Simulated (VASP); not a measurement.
Here is a VASP 6.6.1 calculation.

The input INCAR:

```
SYSTEM = GdSeBr
ALGO     = Normal         ! electronic algorithm
DIPOL    = 0.5 0.5 0.500
EDIFF    = 1E-6           ! SCF threshold, eV
ENCUT    = 520            ! plane-wave cutoff, eV
GGA      = PE             ! functional
IDIPOL   = 3            
ISIF     = 2              ! what is computed and relaxed
ISMEAR   = 0              ! smearing method
ISPIN    = 2              ! spin polarisation
IVDW     = 12             ! dispersion correction
LASPH    = .TRUE.         ! aspherical terms in the spheres
LCHARG   = .TRUE.         ! write CHGCAR
LDAU     = .TRUE.         ! DFT+U
LDAUJ    = 0 0 0        
LDAUL    = 3 -1 -1        ! shell
LDAUPRINT= 1            
LDAUTYPE = 2            
LDAUU    = 6 0 0          ! U, eV
LDIPOL   = .TRUE.       
LELF     = .TRUE.         ! ELF
LMAXMIX  = 6              ! l up to which the mixer works
LORBIT   = 11             ! projections on sites
LREAL    = .FALSE.        ! projectors in reciprocal space
LVACPOTAV= .TRUE.       
LVHAR    = .TRUE.       
LWAVE    = .FALSE.        ! write WAVECAR
MAGMOM   = 7.69 0 0       ! initial moments
NBANDS   = 26             ! bands
NELM     = 150            ! most SCF steps
PREC     = Accurate       ! precision mode
SIGMA    = 0.02           ! smearing width, eV
```

The input KPOINTS:

```
k-points
0
G
  6 6 1
  0 0 0
```

Contents of POSCAR:

```
GdSeBr
1.0
    4.1617620359      0.0000000000      0.0000000000
   -2.0808810179      3.6041916476      0.0000000000
    0.0000000000      0.0000000000     32.0000000000
Gd Se Br
1 1 1
Direct
    0.0000000000      0.0000000000      0.5045093299
    0.3333333333      0.6666666667      0.5480468821
    0.6666666667      0.3333333333      0.4474437879
```

Potentials or basis: VASP PAW PBE potentials, release 64 (Gd, Se, Br).

Run with:

```bash
$ cat potpaw_PBE.64/Gd/POTCAR potpaw_PBE.64/Se/POTCAR potpaw_PBE.64/Br/POTCAR > POTCAR
$ mpirun -np 1 vasp_std > vasp.out
```

**Question.** Predict the net moment.

**Answer.** 7.00 μB per cell.

**Question.** What does it give for the largest force?

**Answer.** 0.017 eV/Å.

**Question.** What does it give for the ionisation potential of the upper face?

**Answer.** 7.14 eV.

Forces on the atoms (eV/Å):
```
Gd   0.000  0.000 -0.010
Se   0.000  0.000  0.017
Br   0.000  0.000 -0.007
```

 The state reached can hang on the start; a lower one may exist.

The PBE+D3(BJ)+U single point behind this (3 atoms in its input) took 6.6 min (wall time) on one MPI rank of AMD EPYC 9R45 (Zen 5). The host was shared with other jobs, which can slow a run.
